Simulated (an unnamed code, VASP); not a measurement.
# HfO2 in two plane-wave programs

Wanted: the spread between two codes on one cell, functional and k mesh. Of the first pair: The structure shown is the start of the unnamed-code relaxation below; VASP solves that cell, so the two are compared at the walk's first step.

Method: plane waves, with VASP 6.6.1 beside it; PBE, in the unnamed code.

## Step 1: Set-up

The cell holds 3 atoms: 1 Hf and 2 O. Its edges and angles: a = 3.274 Å, b = 3.274 Å, c = 28.700 Å, α = 90.0°, β = 90.0°, γ = 120.0°. Vacuum lies along c.

## Step 2: unnamed code: relaxation, PBE

The unnamed code runs on its PAW soft_1 files.

The two programs are compared at the cell with which this relaxation starts, whose forces are those of its first step.

input.yaml reads:

```yaml
crystal:
  lattice:
    - [3.274052343, 0.0, 0.0]
    - [-1.6370261715, 2.8354125023, 0.0]
    - [0.0, 0.0, 28.7]
  atoms:
    - { symbol: Hf, position: [0.3333333333, 0.6666666667, 0.3484320557] }
    - { symbol: O, position: [0.6666666667, 0.3333333333, 0.3885196271] }
    - { symbol: O, position: [0.6666666667, 0.3333333333, 0.3083444843] }
  periodic: [true, true, false]
kpoints:
  mp_grid: { grid: [12, 12, 1] }
hamiltonian:
  xc: pbe
  pseudopotentials: { kind: paw, paw: { folder: soft_1 } }
scf:
  occupations: { method: fixed }
output:
  forces: true
  stress: true
  eigenvalues: true
relax:
  adjacent_minimum: "off"
  f_tol: 0.001
  max_steps: 60
```

Run with:

```console
dft run input.yaml --threads 4 --pin off --max-ram 16384MiB --backend cpu --events-out ev --progress --plain --runs-dir out
```

Numbers of over 12 decimals in the logs are rounded to 6 here.

What it wrote:

```text
Warning: output.stress: scf.convergence.dr2_threshold = 1e-9 eV (the default of a walk held to its f_tol) is looser than the 3e-10 eV advised for a printed stress (1e-10 eV for each atom of the cell: 3). What an SCF threshold leaves in a stress goes as its square root, and in the free energy as the threshold itself, and one threshold admits the most on a small cell: [figures from the program's tests cut] Every solve  [...]
Engine: dft, aarch64-unknown-linux-gnu
Pseudopotentials: kind: paw
Pseudopotential: Hf, paw, valence charge 26, recommended cutoff 420 eV (normal), soft_1/Hf.paw
Pseudopotential: O, paw, valence charge 6, recommended cutoff 420 eV (normal), soft_1/O.paw
Functional definition: PBE
  parameter kappa = 0.804
  parameter beta = 0.066725
  exchange = pbe_x(kappa = kappa, mu = beta*pi^2/3)
  correlation = pbe_c(beta = beta)
Crystal: 3 atoms, lattice volume = 266.430 Å³
Basis set: ecut = 420 eV, 5303 PW (Γ), exchange–correlation on 48×48×384 points (8 copies of the dense FFT grid, shifted against one another)
Bands: 23, of which v1, the nominal top of the filled ones, is band 19 counted from 1 (18 counted from 0)
Symmetry: 12 space group operations
Space group: P-6m2 (ITA 187), of the structure as read, at distance tolerance 6.4e-5 Å
k-points: 19 of 144 (time reversal used)
Non-local potential: Hf, projectors of the file, l = 0: 3, l = 1: 2, l = 2: 2, l = 3: 3
Non-local potential: O, projectors of the file, l = 0: 2, l = 1: 2, l = 2: 1
PAW form: soft (Blöchl's): semilocal exchange-correlation on the pseudo side does not see the compensation charge
PAW one-centre angular grid: Hf, 590 points (default); XC on 64 Gauss nodes
PAW one-centre angular grid: O, 110 points (default); XC on 64 Gauss nodes
Initial density: superposition of atomic densities (neutral atoms: chi_scale 0, normalization atom)
Initial wavefunctions: pseudopotential atomic-orbital guess
Functional: x = pbe(κ = 0.804, μ = 0.219515), c = pbe(β = 0.066725)
SCF iter   1: F=—  HF=-16864.417643 eV  |F-HF|=—  |Δ(HF+E_count)|=         —  Δρ=7.37e-2  dr2=1.77e1  ethr=3.10e-3  ⟨swp⟩=6.1  Hψ=2128  notcnv=0  defer=31
preconditioner: auto → Resta (q_TF=auto, 1.972 Å⁻¹)  ε∞=1.6  [insulator: Δε(μ)=5.348 eV  Ē_g=17.352 eV  n_scr=18 (ndim 8)  ℏωp=13.6 eV  f_vac=0.807  ε∞_Penn≈1.6  vacuum switching on, ρ_ref=2.2e-2 e/Å³]
SCF iter   2: F=—  HF=-16861.601757 eV  |F-HF|=—  |Δ(HF+E_count)|=    2.82e0  Δρ=6.35e-2  dr2=8.38e0  ethr=3.10e-3  ⟨swp⟩=5.2  Hψ=1635  notcnv=0  defer=33
SCF iter   3: F=—  HF=-16860.001059 eV  |F-HF|=—  |Δ(HF+E_count)|=    1.60e0  Δρ=1.26e-2  dr2=4.40e-1  ethr=3.10e-3  ⟨swp⟩=4.5  Hψ=1299  notcnv=0  defer=35
SCF iter   4: F=—  HF=-16859.990563 eV  |F-HF|=—  |Δ(HF+E_count)|=   1.05e-2  Δρ=7.44e-3  dr2=2.53e-1  ethr=1.16e-3  ⟨swp⟩=4.3  Hψ=1219  notcnv=0  defer=38
SCF iter   5: F=—  HF=-16859.931586 eV  |F-HF|=—  |Δ(HF+E_count)|=   5.90e-2  Δρ=3.66e-3  dr2=6.47e-2  ethr=6.65e-4  ⟨swp⟩=3.3  Hψ=923  notcnv=0  defer=38
SCF iter   6: F=—  HF=-16859.915614 eV  |F-HF|=—  |Δ(HF+E_count)|=   1.60e-2  Δρ=7.92e-4  dr2=2.76e-3  ethr=1.70e-4  ⟨swp⟩=3.1  Hψ=782  notcnv=0  defer=38
SCF iter   7: F=—  HF=-16859.915187 eV  |F-HF|=—  |Δ(HF+E_count)|=   4.27e-4  Δρ=2.42e-4  dr2=7.92e-5  ethr=7.26e-6  ⟨swp⟩=3.6  Hψ=1174  notcnv=0  defer=38
SCF iter   8: F=—  HF=-16859.915394 eV  |F-HF|=—  |Δ(HF+E_count)|=   2.07e-4  Δρ=4.30e-4  dr2=9.05e-4  ethr=2.08e-7  ⟨swp⟩=3.9  Hψ=1155  notcnv=0  defer=38
SCF iter   9: F=—  HF=-16859.915164 eV  |F-HF|=—  |Δ(HF+E_count)|=   2.30e-4  Δρ=6.40e-5  dr2=1.47e-5  ethr=2.08e-7  ⟨swp⟩=3.2  Hψ=997  notcnv=0  defer=38
SCF iter  10: F=—  HF=-16859.915160 eV  |F-HF|=—  |Δ(HF+E_count)|=   4.30e-6  Δρ=9.04e-6  dr2=1.73e-7  ethr=3.87e-8  ⟨swp⟩=3.6  Hψ=952  notcnv=0  defer=38
SCF iter  11: F=-16859.915160 eV  HF=-16859.915160 eV  |F-HF|=4.83e-9  |Δ(HF+E_count)|=   2.94e-7  Δρ=1.60e-6  dr2=5.92e-9  ethr=1.00e-12  ⟨swp⟩=15.7  Hψ=6111  notcnv=1
SCF 1 converged in 11 iterations: F = -16859.915160 eV  dr2 = 5.92e-9
  Residual-converged pass: ⟨swp⟩=6.7  Hψ=794  notcnv=0  max |occ|·‖R‖ = 4.6e-6 eV (tolerance 6.7e-6 eV)  dr2=5.92e-9  dr2_onsite=9.99e-10  max |Δocc| = 0.0e0
  greatest PAW one-centre occupation: 0.999 electrons in one spin orbital (limit 2), on the Hf atom at site 0 (counted from 0), in its partial waves of l = 0
relax step   1: F+E_penalty+E_count = -16859.91516024 eV  Δ(F+E_penalty+E_count) = +0.000e0 eV  max|allowed force component| = 6.624e-2 eV/Å  Δτ_max = 0.0000 Å  (11 SCF iters, dr2 threshold 1.00e-7 eV, accepted)
[...]
relax step   2: F+E_penalty+E_count = -16859.91515048 eV  Δ(F+E_penalty+E_count) = +9.761e-6 eV  max|allowed force component| = 6.859e-2 eV/Å  Δτ_max = 0.0051 Å  (5 SCF iters, dr2 threshold 2.74e-7 eV, rejected (line search))
[...]
relax step   3: F+E_penalty+E_count = -16859.91532567 eV  Δ(F+E_penalty+E_count) = -1.654e-4 eV  max|allowed force component| = 2.231e-4 eV/Å  Δτ_max = 0.0025 Å  (5 SCF iters, dr2 threshold 1.00e-7 eV, accepted)
[...]
relax step   4: F+E_penalty+E_count = -16859.91532568 eV  Δ(F+E_penalty+E_count) = -8.775e-9 eV  max|allowed force component| = 2.715e-4 eV/Å  Δτ_max = 0.0000 Å  (4 SCF iters, accepted)
SCF converged after 4 iterations
Free energy (F): -16859.915326 eV
Harris-Foulkes:  -16859.915326 eV  (|F-HF|=7.35e-10)
Internal energy: -16859.915326 eV  (E = F + TS)
E sigma→0 (E₀):  -16859.915326 eV
Fermi energy:    -7.670420 eV
--- Per-component energies (eV) ---
  E_band       = -860.505222
  E_kinetic    = 733.947659
  E_local      = -95452.794860  (includes V_loc(G=0)·N_el)
  E_nonlocal   = 166.018902
  E_hartree    = 47134.776351
  E_xc         = -406.857623
  E_vxc        = -433.644694  (∫ρ·V_xc dr)
  E_paw        = -8021.617656  (= ΣΔE_a)
  E_vpaw       = -143.587675  (= ΣTr[D̂ρ^β])
  E_aug_tail   = 0.001715  (compensation charges beyond the density's cutoff)
  E_ewald      = 38986.610186
  E_smearing   = -0.000000  (= −TS)
  E_closure    = 0.000000  (closes the sum)
  Σ components = -16859.915326   (vs F -16859.915326, Δ=0.00e0)
--- Forces (eV/Å), atoms counted from 1 ---
  atom   1  Hf    -0.00000000    -0.00000000     0.00000000
  atom   2  O      0.00000000    -0.00000000     0.00027152
  atom   3  O      0.00000000    -0.00000000    -0.00027152
  max |Σ_I F_I| component: 7.03e-16 eV/Å
--- 2D stress c σ (N/m, compression-positive) ---
      -10.090808       0.000000       0.000000
        0.000000     -10.090808       0.000000
        0.000000       0.000000       0.000000
  P = ½ c Tr σ = -10.0908 N/m
--- Band table (eV; the first three rows and the last of 19) ---
  k-point 0: bands = [... 15 lower, -11.0206, -9.6403, -9.6403, -7.8156, -4.8021, -3.2589, -2.1925, -2.1925]
  k-point 1: bands = [... 15 lower, -10.9353, -9.7161, -9.7099, -7.7784, -4.5350, -3.5086, -2.2258, -2.1759]
  k-point 2: bands = [... 15 lower, -10.7006, -9.9125, -9.8884, -7.7136, -4.6217, -3.1304, -2.5199, -2.1155]
  k-point 18: bands = [... 15 lower, -10.5951, -10.5517, -9.3841, -7.8163, -6.0287, -3.6824, -1.6032, -0.3590]
--- Relaxed structure (4 steps of the walk, 3 accepted, 0 SCFs on fresh bases) ---
  F+E_penalty+E_count = -16859.91532568 eV   max|allowed force component| = 2.715e-4 eV/Å
  cell:  # Å, volume = 266.4304 Å³
    - [3.274052, 0.0, 0.0]
    - [-1.637026, 2.835413, 0.0]
    - [0.0, 0.0, 28.7]
  atoms:
    - { symbol: Hf, position: [0.333333, 0.666667, 0.348432] }
    - { symbol: O, position: [0.666667, 0.333333, 0.388432] }
    - { symbol: O, position: [0.666667, 0.333333, 0.308432] }
```

Run time: 12 s. Hardware: 4 threads of Arm Neoverse V2, shared host; peak memory 0.56 GiB.

## Step 3: VASP: single point, PBE, start cell, pair 1

The same cell, functional and mesh now go to VASP, with its own data sets.

Lines of VASP's logs that name or quote its potential files are left out.

INCAR reads:

```
SYSTEM = HfO2
PREC = Accurate
ENCUT = 520
EDIFF = 1E-06
NELM = 120
ISMEAR = 0
SIGMA = 0.01
LREAL = .FALSE.
ALGO = Normal
GGA = PE
NBANDS = 17
LASPH = .TRUE.
LORBIT = 11
LWAVE = .FALSE.
LCHARG = .FALSE.
ISIF = 2
LDIPOL = .TRUE.
IDIPOL = 3
DIPOL = 0.5 0.5 0.348
LVHAR = .TRUE.
GGA_COMPAT = .FALSE.
EFERMI = MIDGAP
NELMDL = -8
KPAR = 2
```

POSCAR reads:

```
HfO2
1.0
    3.2740523430      0.0000000000      0.0000000000
   -1.6370261715      2.8354125023      0.0000000000
    0.0000000000      0.0000000000     28.7000000000
Hf O
1 2
Direct
    0.3333333331      0.6666666661      0.3484320557
    0.6666666664      0.3333333328      0.3885196167
    0.6666666664      0.3333333328      0.3083444948
```

KPOINTS reads:

```
Automatic mesh
0
Gamma
12 12 1
0 0 0
```

The projector-augmented-wave data sets are Hf_pv and O (PBE family, release 64).

Run with:

```console
mpirun -np 2 vasp_std
```

What it wrote:

```text
[banner, memory and clock lines left out]
running    2 mpi-ranks, on    1 nodes
 distrk:  each k-point on    1 cores,    2 groups
 distr:  one band on    1 cores,    1 groups

 POSCAR found type information on POSCAR HfO
 POSCAR found :  2 types and       3 ions
 LDA part: xc-table for (Slater+PW92), standard interpolation
 POSCAR, INCAR and KPOINTS ok, starting setup
 FFT: planning ... GRIDC
 FFT: planning ... GRID_SOFT
 FFT: planning ... GRID
 WAVECAR not read
 entering main loop
       N       E                     dE             d eps       ncg     rms          rms(c)
DAV:   1     0.140981810311E+03    0.14098E+03   -0.10132E+04   798   0.950E+02
DAV:   2    -0.109794785040E+02   -0.15196E+03   -0.14697E+03   887   0.207E+02
DAV:   3    -0.335738508839E+02   -0.22594E+02   -0.22528E+02   785   0.825E+01
DAV:   4    -0.339846801223E+02   -0.41083E+00   -0.40994E+00  1036   0.124E+01
DAV:   5    -0.339876978616E+02   -0.30177E-02   -0.30090E-02   905   0.100E+00
DAV:   6    -0.339877698322E+02   -0.71971E-04   -0.71858E-04   970   0.146E-01
DAV:   7    -0.339877723099E+02   -0.24777E-05   -0.24726E-05   891   0.242E-02
DAV:   8    -0.339877724034E+02   -0.93542E-07   -0.93554E-07   852   0.489E-03    0.396E+01
DAV:   9    -0.281686426422E+02    0.58191E+01   -0.29024E+01   737   0.351E+01    0.393E+01
DAV:  10    -0.279355637214E+02    0.23308E+00   -0.15229E+00   802   0.839E+00    0.332E+01
DAV:  11    -0.278863838148E+02    0.49180E-01   -0.11440E+00   817   0.899E+00    0.195E+01
DAV:  12    -0.278064097571E+02    0.79974E-01   -0.17358E-01   765   0.332E+00    0.468E-01
DAV:  13    -0.278068916925E+02   -0.48194E-03   -0.92725E-03   914   0.641E-01    0.105E+00
DAV:  14    -0.278066250070E+02    0.26669E-03   -0.78853E-04   860   0.178E-01    0.500E-01
DAV:  15    -0.278066481254E+02   -0.23118E-04   -0.14361E-04   867   0.730E-02    0.534E-02
DAV:  16    -0.278066698856E+02   -0.21760E-04   -0.23187E-05   886   0.295E-02    0.818E-02
DAV:  17    -0.278067060220E+02   -0.36136E-04   -0.28704E-06   818   0.131E-02    0.152E-02
DAV:  18    -0.278067652801E+02   -0.59258E-04   -0.45165E-06   799   0.934E-03    0.234E-02
DAV:  19    -0.278068247231E+02   -0.59443E-04   -0.47770E-06   793   0.923E-03    0.756E-03
DAV:  20    -0.278068425096E+02   -0.17787E-04   -0.79721E-07   715   0.317E-03    0.323E-03
DAV:  21    -0.278068524799E+02   -0.99703E-05   -0.30795E-07   640   0.198E-03    0.167E-03
DAV:  22    -0.278068567273E+02   -0.42474E-05   -0.98409E-08   577   0.120E-03    0.282E-04
DAV:  23    -0.278068605981E+02   -0.38708E-05   -0.11229E-07   508   0.937E-04    0.194E-03
DAV:  24    -0.278068615816E+02   -0.98350E-06   -0.16732E-08   475   0.521E-04
   1 F= -.27806862E+02 E0= -.27806862E+02  d E =0.000000E+00
```

From OUTCAR (step 3):

```text
ion  position               nearest neighbor table
   1  0.333  0.667  0.348-   3 2.21   3 2.21   3 2.21   2 2.21   2 2.21   2 2.21
   2  0.667  0.333  0.389-   1 2.21   1 2.21   1 2.21
   3  0.667  0.333  0.308-   1 2.21   1 2.21   1 2.21

  LATTYP: Found a hexagonal cell.
 ALAT       =     3.2740523430
 C/A-ratio  =     8.7658952861

 Subroutine GETGRP returns: Found 12 space group operations
 (whereof  6 operations were pure point group operations)

The static configuration has the point symmetry C_3v.
 The point group associated with its full space group is D_3h.

 Found     19 irreducible k-points:

   k-points           NKPTS =     19   k-points in BZ     NKDIM =     19   number of bands    NBANDS=     17

   dimension x,y,z NGX =    24 NGY =   24 NGZ =  216
   dimension x,y,z NGXF=    48 NGYF=   48 NGZF=  432

   ENCUT  =  520.0 eV  38.22 Ry    6.18 a.u.   6.09  6.09 53.36*2*pi/ulx,y,z

   NELECT =      22.0000    total number of electrons

 k-points in reciprocal lattice and weights: Automatic mesh
   0.00000000  0.00000000  0.00000000       0.007
   0.08333333 -0.00000000  0.00000000       0.042
   0.16666667 -0.00000000  0.00000000       0.042
   0.25000000 -0.00000000  0.00000000       0.042
   0.33333333 -0.00000000  0.00000000       0.042
   0.41666667 -0.00000000  0.00000000       0.042
   0.50000000 -0.00000000  0.00000000       0.021
   0.08333333  0.08333333  0.00000000       0.042
   0.16666667  0.08333333  0.00000000       0.083
[...]
0.33333333  0.25000000  0.00000000       0.083
   0.33333333  0.33333333  0.00000000       0.014

 dipolmoment           0.000000      0.000000      0.000003 electrons x Angstroem

 average (electrostatic) potential at core
       1 -48.6492       2 -80.1447       3 -80.1448

 E-fermi :  -5.3428

 k-point     1 :       0.0000    0.0000    0.0000
  band No.  band energies     occupation
    ...
      7      -9.4858      2.00000
      8      -9.4858      2.00000
      9      -8.1459      2.00000
     10      -8.1459      2.00000
     11      -6.3015      2.00000
     12      -3.3360      0.00000
     13      -1.7673      0.00000
     14      -0.7184      0.00000
     15      -0.7184      0.00000
     16      -0.5078      0.00000
    ...

 k-point     2 :       0.0833   -0.0000    0.0000
  band No.  band energies     occupation
    ...
      7      -9.6495      2.00000
      8      -9.4022      2.00000
      9      -8.2196      2.00000
     10      -8.2138      2.00000
     11      -6.2636      2.00000
     12      -3.0671      0.00000
     13      -2.0126      0.00000
     14      -0.7475      0.00000
     15      -0.7026      0.00000
     16      -0.4933      0.00000
    ...

 k-point     3 :       0.1667   -0.0000    0.0000
  band No.  band energies     occupation
    ...
      7      -9.8991      2.00000
      8      -9.1715      2.00000
      9      -8.4104      2.00000
     10      -8.3878      2.00000
     11      -6.1971      2.00000
     12      -3.1437      0.00000
     13      -1.6294      0.00000
     14      -1.0363      0.00000
     15      -0.6441      0.00000
     16      -0.1709      0.00000
    ...

  Total       -6.3596810     -6.3596810     -0.4984853      0.0000000      0.0000000      0.0000000
  in kB      -38.2438977    -38.2438977     -2.9976379      0.0000000      0.0000000      0.0000000
  external PRESSURE =     -26.4951445 kB  Pullay stress =       0.0000000 kB

  energy-cutoff  :      520.00
  volume of cell :      266.43
      direct lattice vectors                 reciprocal lattice vectors
     3.274052343  0.000000000  0.000000000     0.305431892  0.176341185  0.000000000
    -1.637026172  2.835412502  0.000000000     0.000000000  0.352682370  0.000000000
     0.000000000  0.000000000 28.700000000     0.000000000  0.000000000  0.034843206

 POSITION                                       TOTAL-FORCE (eV/Angst)
 -----------------------------------------------------------------------------------
      0.00000      1.89027     10.00000        -0.000000      0.000000      0.000000
      1.63703      0.94514     11.15051        -0.000000     -0.000000     -0.195592
      1.63703      0.94514      8.84949         0.000000     -0.000000      0.195592
 -----------------------------------------------------------------------------------
    total drift:                               -0.000000      0.000004      0.000045

  FREE ENERGIE OF THE ION-ELECTRON SYSTEM (eV)
  ---------------------------------------------------
  free  energy   TOTEN  =       -27.8068615816 eV

  energy  without entropy=      -27.8068615816  energy(sigma->0) =      -27.80686158

 vacuum level on the upper side and lower side of the slab         1.555         1.555

 total charge
# of ion       s       p       d       tot
------------------------------------------
    1        0.289   6.476   1.391   8.156
    2        1.566   3.410   0.000   4.976
    3        1.566   3.410   0.000   4.976
--------------------------------------------------
tot          3.421  13.295   1.391  18.108

[... 3 further parts left out ...]
```

The run ends at a pressure of -2.65 GPa, with forces up to 0.20 eV/Å.

## Step 4: Comparison

Known differences besides the potentials themselves: fixed occupations in the unnamed code, narrow Gaussian smearing in VASP; the unnamed code cuts the interaction across the vacuum, VASP repeats the sheet with a dipole correction (LDIPOL); the data sets hold 38 valence electrons in the unnamed code (on its PAW soft_1 files) and 22 in VASP; the cutoff is 420 eV in the unnamed code and 520 eV in VASP. Total energies have different zeros and are not compared.

Forces (eV/Å; atoms numbered as in POSCAR):

| atom | unnamed code x, y, z | VASP x, y, z |
| --- | --- | --- |
| Hf1 | 0.000, 0.000, 0.000 | 0.000, 0.000, 0.000 |
| O2 | 0.000, 0.000, -0.066 | 0.000, 0.000, -0.196 |
| O3 | 0.000, 0.000, 0.066 | 0.000, 0.000, 0.196 |

The forces differ by 61 meV/Å r.m.s., where the r.m.s. force is 0.031 eV/Å in the unnamed code and 0.092 eV/Å in VASP: the atoms lie near their places of rest in the unnamed code, so a percentage would say little (all taken over all components). Where the cell holds vacuum, a pressure given here is an average over it and none of the material.

## Step 5: Further runs

Further runs change the set-up of one program: the unnamed code's method, potentials or start, or VASP's data sets, cutoff or form of LDA. The table gives that difference for each run.

| run | r.m.s. force difference (meV/Å) |
| --- | --- |
| as above | 61 |
| VASP with the data sets Hf_sv and O | 38 |

## Step 6: unnamed code: relaxation, PBE

This run makes the geometry at which the two programs are then compared.

The structure compared here is the end of the unnamed-code relaxation.

This is the run of step 2 again, met here at its other cell.

(Continued in part 2 of 2.)

[Lines on the potential files, build, host, timing and source positions are cut from VASP's logs without a mark.]

[Logs are printed without paths, hosts, clocks, repeated set-up lines and the standing remarks that a program may print on its own settings, such as how far it seeks lower states.]

[Hosts, paths, dates, database ids (printed as entryN), source tags and the programs' standing remarks are cut or masked in the printed files.]

[VASP runs that did not converge can be left out without a line of their own.]
